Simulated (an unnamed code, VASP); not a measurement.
# Mo (110) in two plane-wave programs

One calculation is typed for both programs; each brings its own data sets. How far apart do they land? The cell is taken from a series of runs on this material, whose earlier steps may have relaxed, scaled, displaced or heated it; both programs get it as it stands.

Method: plane waves, with VASP 6.6.1 beside it; PBE, in the unnamed code.

## Step 1: Set-up

The cell holds 2 atoms: 2 Mo. Its edges and angles: a = 2.728 Å, b = 2.728 Å, c = 16.227 Å, α = 90.0°, β = 90.0°, γ = 70.5°. Vacuum lies along c.

## Step 2: unnamed code: single point, PBE

The unnamed code runs on its default PAW (the set named soft_2) files.

A single point takes one fixed geometry, so differences don't come from the geometry; what else differs is listed under the comparison.

input.yaml

```yaml
crystal:
  lattice:
    - [2.2273863607, -1.575, 0.0]
    - [2.2273863607, 1.575, 0.0]
    - [0.0, 0.0, 16.2273863607]
  atoms:
    - { symbol: Mo, position: [0.0, 0.0, 0.4313695283] }
    - { symbol: Mo, position: [0.5000008169, 0.5000008169, 0.556685541] }
kpoints:
  mp_grid: { grid: [12, 12, 1] }
hamiltonian:
  xc: pbe
scf:
  occupations: { method: fermi_dirac, width: 0.1 }
efield:
  axis: 3
  dipole_correction: true
  ramp_width: 0.05
output:
  forces: true
  band_densities: [{ e_range: [-1.0, 0] }, { e_range: [0, 1.0] }]
  write_potential: true
  write_density: true
  volumetric_format: npy
  elf: true
```

Command:

```
> dft run input.yaml --threads 4 --pin off --max-ram 8192MiB --backend cpu --events-out ev --progress --plain --runs-dir out
```

Numbers of over 12 decimals in the logs are rounded to 6 here.

Output:

```text
Warning: the atoms were moved onto the symmetric positions of the space group found under crystal.symmetry.tolerance 1.0e-5 (fractional; no operation is sought that the atoms, as they stand in a round, miss by more than twice it, and no atom is moved by as much as it), and the run uses the moved positions. Before a round's move an operation carried an atom to 3.64e-6 Å from where it should land, the largest such dist [...]
Engine: dft, x86_64-unknown-linux-gnu
Pseudopotentials: kind: paw
Pseudopotential: Mo, paw, valence charge 14, recommended cutoff 420 eV (normal), Mo.paw
Functional definition: PBE
  parameter kappa = 0.804
  parameter beta = 0.066725
  exchange = pbe_x(kappa = kappa, mu = beta*pi^2/3)
  correlation = pbe_c(beta = beta)
Crystal: 2 atoms, lattice volume = 113.856 Å³
Basis set: ecut = 420 eV, 2269 PW (Γ), exchange–correlation on 40×40×240 points (8 copies of the dense FFT grid, shifted against one another)
Bands: 18, of which v1, the nominal top of the filled ones, is band 14 counted from 1 (13 counted from 0)
Symmetry: 4 space group operations
k-points: 43 of 144
Non-local potential: Mo, projectors of the file, l = 0: 3, l = 1: 2, l = 2: 2, l = 3: 1
PAW form: soft (Blöchl's): semilocal exchange-correlation on the pseudo side does not see the compensation charge
PAW one-centre angular grid: Mo, 590 points (default); XC on 64 Gauss nodes
Initial density: superposition of atomic densities (neutral atoms: chi_scale 0, normalization atom), corrected by the library's trained network
Initial wavefunctions: pseudopotential atomic-orbital guess
Functional: x = pbe(κ = 0.804, μ = 0.219515), c = pbe(β = 0.066725)
SCF iter   1: F=—  HF=-9909.700917 eV  |F-HF|=—  |Δ(HF+E_count)|=         —  Δρ=4.35e-3  dr2=8.20e-3  ethr=1.77e-3  p=-0.000 e·Å  D=-5.90e-7 V/Å  ΔV_dip=0.00 eV  dr2_dipole=2.23e-8  V_vac-E_F(+/−)=4.59/4.59 eV  ⟨swp⟩=7.5  Hψ=9208  notcnv=0
efield: sawtooth ramp at fractional position 0.9690 (placed from the atoms, in the widest stretch of the axis that holds none; the zero of the levels goes with the place), width 0.0500; the density the first Hamiltonian is built on has a dipole p = -0.000 e·Å; the dipole correction subtracts the counter field D = -5.90e-7 V/Å, which shifts the + side's vacuum level by +0.00 eV against the − side's; the planar-averaged density in the ramp window peaks in size at 7.2e-5 e/Å³
automatic band count: the SCF goes on with 22 bands, as 18 were too few: the levels above may hold too much charge
preconditioner: auto → LDOS  [metal: Δε(μ)=0.029 eV  Ē_g=5.979 eV  σ=0.100 eV  W_gap=0.07  n_scr=10 (ndim 8)  ℏωp=12.1 eV  f_vac=0.613  D(μ)=2.21/eV (n_scr^D=8)  β→1.0]
SCF iter   2: F=—  HF=-9909.703613 eV  |F-HF|=—  |Δ(HF+E_count)|=   2.70e-3  Δρ=9.26e-4  dr2=1.06e-3  ethr=2.93e-5  p=-0.000 e·Å  D=-2.32e-5 V/Å  ΔV_dip=0.00 eV  dr2_dipole=2.00e-7  V_vac-E_F(+/−)=4.48/4.48 eV  ⟨swp⟩=3.3  Hψ=2441  notcnv=0  defer=15
SCF iter   3: F=—  HF=-9909.703724 eV  |F-HF|=—  |Δ(HF+E_count)|=   1.12e-4  Δρ=6.44e-4  dr2=1.25e-3  ethr=3.79e-6  p=-0.000 e·Å  D=-1.02e-5 V/Å  ΔV_dip=0.00 eV  dr2_dipole=3.75e-8  V_vac-E_F(+/−)=4.46/4.46 eV  ⟨swp⟩=2.5  Hψ=1850  notcnv=0  defer=15
SCF iter   4: F=—  HF=-9909.703469 eV  |F-HF|=—  |Δ(HF+E_count)|=   2.56e-4  Δρ=1.22e-4  dr2=1.88e-5  ethr=3.79e-6  p=-0.000 e·Å  D=-6.56e-6 V/Å  ΔV_dip=0.00 eV  dr2_dipole=8.01e-10  V_vac-E_F(+/−)=4.45/4.45 eV  ⟨swp⟩=2.1  Hψ=1255  notcnv=0  defer=15
SCF iter   5: F=—  HF=-9909.703476 eV  |F-HF|=—  |Δ(HF+E_count)|=   7.49e-6  Δρ=3.51e-5  dr2=5.42e-6  ethr=6.71e-8  p=-0.000 e·Å  D=-3.55e-6 V/Å  ΔV_dip=0.00 eV  dr2_dipole=3.58e-10  V_vac-E_F(+/−)=4.44/4.44 eV  ⟨swp⟩=2.9  Hψ=1668  notcnv=0  defer=15
SCF iter   6: F=-9909.703477 eV  HF=-9909.703477 eV  |F-HF|=1.46e-7  |Δ(HF+E_count)|=   7.15e-7  Δρ=5.85e-6  dr2=7.58e-8  ethr=3.57e-10  p=-0.000 e·Å  D=-1.83e-7 V/Å  ΔV_dip=0.00 eV  dr2_dipole=1.81e-12  V_vac-E_F(+/−)=4.44/4.44 eV  ⟨swp⟩=15.9  Hψ=8249  notcnv=0
SCF 1 converged in 6 iterations: F = -9909.703477 eV  dr2 = 7.58e-8
  greatest PAW one-centre occupation: 0.998 electrons in one spin orbital (limit 2), on the Mo atom at site 1 (counted from 0), in its partial waves of l = 0
WARN: The output density's exchange-correlation potential varies sharply where the density is thin. Do not read a vacuum level from v_tot or v_xc, or from such a field of the output density. On a cell that repeats whose density bears no net charge and no dipole along the vacuum's axis use v_es (v_loc + v_h of the components); under efield.dipole_correction with no amplitude use v_es + v_field, which holds any externa [...]
SCF converged after 6 iterations
Free energy (F): -9909.703477 eV
Harris-Foulkes:  -9909.703477 eV  (|F-HF|=1.46e-7)
Internal energy: -9909.629624 eV  (E = F + TS)
E sigma→0 (E₀):  -9909.666550 eV
Entropy (-TS):   -0.073854 eV (-36.927 meV/atom)
Fermi energy:    2.648732 eV
Dipole field:    D = -0.000003 V/Å  (p = -0.000002 e·Å, saw-weighted, corrected)
Work function:   Φ+ = 4.4393 eV   Φ− = 4.4392 eV
Levels:          The Fermi level and band energies are counted from a zero that moves with the ramp; work functions are not
--- Per-component energies (eV) ---
  E_band       = -615.849640
  E_kinetic    = 880.021485
  E_local      = -17545.410244  (includes V_loc(G=0)·N_el)
  E_nonlocal   = 288.362465
  E_hartree    = 8252.374801
  E_xc         = -364.438748
  E_vxc        = -454.527093  (∫ρ·V_xc dr)
  E_paw        = -6403.285708  (= ΣΔE_a)
  E_vpaw       = -289.012717  (= ΣTr[D̂ρ^β])
  E_aug_tail   = 0.000085  (compensation charges beyond the density's cutoff)
  E_efield     = 0.000000  (sawtooth field / dipole correction)
  E_vefield    = 0.000000  (∫n·V_field dr)
  E_ewald      = 4982.746240
  E_smearing   = -0.073854  (= −TS)
  E_closure    = -0.000000  (closes the sum)
  Σ components = -9909.703477   (vs F -9909.703477, Δ=0.00e0)
--- Forces (eV/Å), atoms counted from 1 ---
  atom   1  Mo     0.00000000     0.00000000     0.05818065
  atom   2  Mo     0.00000000    -0.00000000    -0.05817718
  max |Σ_I F_I| component: 3.47e-6 eV/Å
--- Band table (eV; the first three rows and the last of 43) ---
  k-point 0: bands = [... 10 lower, -0.3088, 1.2691, 1.6381, 1.7280, 2.2692, 3.8962, 4.3620, 4.5469, ... 4 higher]
  k-point 1: bands = [... 10 lower, -0.2575, 1.2690, 1.3767, 1.7320, 2.6454, 3.5204, 4.0687, 4.3203, ... 4 higher]
  k-point 2: bands = [... 10 lower, -0.1571, 0.9733, 1.1294, 2.0656, 2.7545, 3.1777, 4.1202, 4.2547, ... 4 higher]
  k-point 42: bands = [... 10 lower, -1.5849, 0.4147, 2.3450, 4.1068, 4.8124, 5.0762, 6.1699, 6.9285, ... 4 higher]
--- Band densities, each state counted as filled ---
  window                                       electrons  max residual (eV)  cut levels
  e_range: [-1, 0]                              2.763889             6.2e-9           0
  e_range: [0, 1]                               2.138889             5.9e-5           0
```

It took 2.5 s on 4 threads of Intel Xeon Platinum 8488C (Sapphire Rapids), shared host; peak memory 0.54 GiB.

In the SCF lines HF is the Harris–Foulkes energy and dr2 the Hartree energy of the density residual, in eV; the loop may stop once dr2 is under the threshold and the program's other checks hold. Hψ counts applications of the Hamiltonian.

## Step 3: VASP: single point, PBE

The same cell, functional, mesh and smearing now go to VASP, with its own data sets.

Lines of VASP's logs that name or quote its potential files are left out.

INCAR

```
SYSTEM = Mo
PREC = Accurate
ENCUT = 400
EDIFF = 1E-06
NELM = 120
ISMEAR = -1
SIGMA = 0.1
LREAL = .FALSE.
ALGO = Normal
GGA = PE
NBANDS = 20
LASPH = .TRUE.
LORBIT = 11
LWAVE = .FALSE.
LCHARG = .FALSE.
ISIF = 2
LDIPOL = .TRUE.
IDIPOL = 3
DIPOL = 0.5 0.5 0.494
LVHAR = .TRUE.
GGA_COMPAT = .FALSE.
NELMDL = -8
```

POSCAR

```
Mo
1.0
    2.2273863607     -1.5750000000      0.0000000000
    2.2273863607      1.5750000000      0.0000000000
    0.0000000000      0.0000000000     16.2273863607
Mo
2
Direct
    0.0000008169      1.0000000000      0.4313695283
    0.5000008169      0.5000000000      0.5566855410
```

KPOINTS

```
Automatic mesh
0
Gamma
12 12 1
0 0 0
```

The projector-augmented-wave data sets are Mo_sv (PBE family, release 64).

Command:

```
> mpirun -np 1 vasp_std
```

Output:

```text
[banner, memory and clock lines left out]
running    1 mpi-ranks, on    1 nodes
 distrk:  each k-point on    1 cores,    1 groups
 distr:  one band on    1 cores,    1 groups

 POSCAR found type information on POSCAR Mo
 POSCAR found :  1 types and       2 ions
 LDA part: xc-table for (Slater+PW92), standard interpolation
 POSCAR, INCAR and KPOINTS ok, starting setup
 FFT: planning ... GRIDC
 FFT: planning ... GRID_SOFT
 FFT: planning ... GRID
 WAVECAR not read
 entering main loop
       N       E                     dE             d eps       ncg     rms          rms(c)
DAV:   1     0.192288570412E+03    0.19229E+03   -0.16450E+04  2360   0.995E+02
DAV:   2    -0.155609975649E+02   -0.20785E+03   -0.20260E+03  2160   0.322E+02
DAV:   3    -0.211341767848E+02   -0.55732E+01   -0.53017E+01  2140   0.468E+01
DAV:   4    -0.212331538300E+02   -0.98977E-01   -0.98624E-01  2020   0.534E+00
DAV:   5    -0.212347415243E+02   -0.15877E-02   -0.15871E-02  2028   0.628E-01
DAV:   6    -0.212347939788E+02   -0.52454E-04   -0.52448E-04  2112   0.870E-02
DAV:   7    -0.212347945888E+02   -0.61001E-06   -0.60991E-06  2080   0.113E-02
DAV:   8    -0.212347945986E+02   -0.98257E-08   -0.99167E-08  1256   0.162E-03    0.176E+01
DAV:   9    -0.197368148249E+02    0.14980E+01   -0.39841E+00  1780   0.150E+01    0.526E+00
DAV:  10    -0.195647512852E+02    0.17206E+00   -0.60443E-01  1896   0.581E+00    0.122E+00
DAV:  11    -0.195493203801E+02    0.15431E-01   -0.19106E-02  2156   0.142E+00    0.440E-01
DAV:  12    -0.195451818936E+02    0.41385E-02   -0.68536E-03  2068   0.469E-01    0.139E-01
DAV:  13    -0.195445801549E+02    0.60174E-03   -0.72554E-04  2076   0.210E-01    0.416E-02
DAV:  14    -0.195441601558E+02    0.42000E-03   -0.81680E-04  2120   0.121E-01    0.310E-02
DAV:  15    -0.195441400882E+02    0.20068E-04   -0.15673E-04  2180   0.618E-02    0.157E-02
DAV:  16    -0.195443271151E+02   -0.18703E-03   -0.64599E-05  1888   0.369E-02    0.844E-03
DAV:  17    -0.195444647555E+02   -0.13764E-03   -0.26086E-05  1724   0.165E-02    0.791E-03
DAV:  18    -0.195445641819E+02   -0.99426E-04   -0.14277E-05  1672   0.116E-02    0.233E-03
DAV:  19    -0.195446613968E+02   -0.97215E-04   -0.16055E-05  1580   0.863E-03    0.165E-03
DAV:  20    -0.195446785371E+02   -0.17140E-04   -0.19546E-06  1612   0.361E-03    0.437E-04
DAV:  21    -0.195446825232E+02   -0.39861E-05   -0.26392E-07  1356   0.165E-03    0.162E-04
DAV:  22    -0.195446828564E+02   -0.33321E-06   -0.26031E-08  1108   0.543E-04
   1 F= -.19544683E+02 E0= -.19507724E+02  d E =-.739185E-01
```

OUTCAR, selected parts (step 3):

```text
ion  position               nearest neighbor table
   1  0.000  0.000  0.431-   2 2.57   2 2.57   2 3.02   2 3.02
   2  0.500  0.500  0.557-   1 2.57   1 2.57   1 3.02   1 3.02

  LATTYP: Found a base centered orthorhombic cell.
 ALAT       =     3.1500000000
 B/A-ratio  =     1.4142135623
 C/A-ratio  =     5.1515512256

 Subroutine GETGRP returns: Found  8 space group operations
 (whereof  4 operations were pure point group operations)

The static configuration has the point symmetry C_2v.
 The point group associated with its full space group is D_2h.

 Found     43 irreducible k-points:

   k-points           NKPTS =     43   k-points in BZ     NKDIM =     43   number of bands    NBANDS=     20

   dimension x,y,z NGX =    18 NGY =   18 NGZ =  108
   dimension x,y,z NGXF=    36 NGYF=   36 NGZF=  216

   ENCUT  =  400.0 eV  29.40 Ry    5.42 a.u.   4.45  4.45 26.46*2*pi/ulx,y,z

   NELECT =      28.0000    total number of electrons

 k-points in reciprocal lattice and weights: Automatic mesh
   0.00000000  0.00000000  0.00000000       0.007
   0.08333333 -0.00000000  0.00000000       0.028
   0.16666667  0.00000000  0.00000000       0.028
   0.25000000  0.00000000  0.00000000       0.028
   0.33333333  0.00000000  0.00000000       0.028
   0.41666667 -0.00000000  0.00000000       0.028
   0.50000000  0.00000000  0.00000000       0.014
   0.08333333  0.08333333  0.00000000       0.014
   0.16666667  0.08333333  0.00000000       0.028
[...]
-0.41666667  0.41666667  0.00000000       0.014
   0.50000000  0.50000000  0.00000000       0.007

 dipolmoment           0.000000      0.000000     -0.000004 electrons x Angstroem

 average (electrostatic) potential at core
       1 -81.2070       2 -81.2071

 E-fermi :   0.3136

 k-point     1 :       0.0000    0.0000    0.0000
  band No.  band energies     occupation
    ...
     11      -2.6462      2.00000
     12      -1.0631      2.00000
     13      -0.6984      1.99992
     14      -0.6085      1.99980
     15      -0.0679      1.95685
     16       1.5629      0.00001
     17       2.0311      0.00000
     18       2.2169      0.00000
     19       2.2914      0.00000
     20       2.6469      0.00000

 k-point     2 :       0.0833   -0.0000    0.0000
  band No.  band energies     occupation
    ...
     11      -2.5948      2.00000
     12      -1.0640      2.00000
     13      -0.9609      1.99999
     14      -0.6040      1.99979
     15       0.3092      1.02159
     16       1.1878      0.00032
     17       1.7360      0.00000
     18       1.9874      0.00000
     19       2.4276      0.00000
     20       2.9518      0.00000

 k-point     3 :       0.1667    0.0000    0.0000
  band No.  band energies     occupation
    ...
     11      -2.4943      2.00000
     12      -1.3650      2.00000
     13      -1.2057      2.00000
     14      -0.2680      1.99406
     15       0.4205      0.51121
     16       0.8425      0.01004
     17       1.7869      0.00000
     18       1.9204      0.00000
     19       2.4508      0.00000
     20       3.0973      0.00000

  Total       -0.3563765     -2.0761370     -0.2446975      0.0000000      0.0000000      0.0000000
  in kB       -5.0149309    -29.2154041     -3.4433843      0.0000000      0.0000000      0.0000000
  external PRESSURE =     -12.5579064 kB  Pullay stress =       0.0000000 kB

  energy-cutoff  :      400.00
  volume of cell :      113.86
      direct lattice vectors                 reciprocal lattice vectors
     2.227386361 -1.575000000  0.000000000     0.224478343 -0.317460317  0.000000000
     2.227386361  1.575000000  0.000000000     0.224478343  0.317460317  0.000000000
     0.000000000  0.000000000 16.227386361     0.000000000  0.000000000  0.061624218

 POSITION                                       TOTAL-FORCE (eV/Angst)
 -----------------------------------------------------------------------------------
      0.00000     -0.00000      7.00000        -0.000000      0.000000      0.019093
      2.22739     -0.00000      9.03355         0.000000      0.000000     -0.019093
 -----------------------------------------------------------------------------------
    total drift:                               -0.005844      0.004371      0.002732

  FREE ENERGIE OF THE ION-ELECTRON SYSTEM (eV)
  ---------------------------------------------------
  free  energy   TOTEN  =       -19.5446828564 eV

  energy  without entropy=      -19.4707643600  energy(sigma->0) =      -19.50772361

 vacuum level on the upper side and lower side of the slab         4.748         4.749

 total charge
# of ion       s       p       d       tot
------------------------------------------
    1        2.394   6.143   3.972  12.508
    2        2.394   6.143   3.972  12.508
--------------------------------------------------
tot          4.787  12.286   7.943  25.016

[... 3 further parts left out ...]
```

## Step 4: Differences

Known differences besides the potentials themselves: the cutoff is 420 eV in the unnamed code and 400 eV in VASP. Total energies have different zeros and are not compared.

The two programs side by side:

```tsv
quantity	unnamed code	VASP	difference
work function, lower of the two faces (eV)	4.44	4.43	0.00
work function, higher of the two faces (eV)	4.44	4.44	0.00
```

The largest component of a force difference here is 39 meV/Å. Where the cell holds vacuum, a pressure given here is an average over it and none of the material.

## Step 5: Results

```yaml
r_m_s_force_difference_single_point_pbe: 23 meV/Å
```

The r.m.s. force difference is 23 meV/Å (single point, PBE), beyond the 12 meV/Å picked in this series as the mark of a large difference. What causes the difference of the single point, PBE pair stays open here. Such differences can come from data sets, numerical settings and the points named under the comparisons, not from the functional's error against experiment.

[Lines on the potential files, build, host, timing and source positions are cut from VASP's logs without a mark.]

[Logs are printed without paths, hosts, clocks, repeated set-up lines and the standing remarks that a program may print on its own settings, such as how far it seeks lower states.]

[Hosts, paths, dates, database ids (printed as entryN), source tags and the programs' standing remarks are cut or masked in the printed files.]

[VASP runs that did not converge can be left out without a line of their own.]
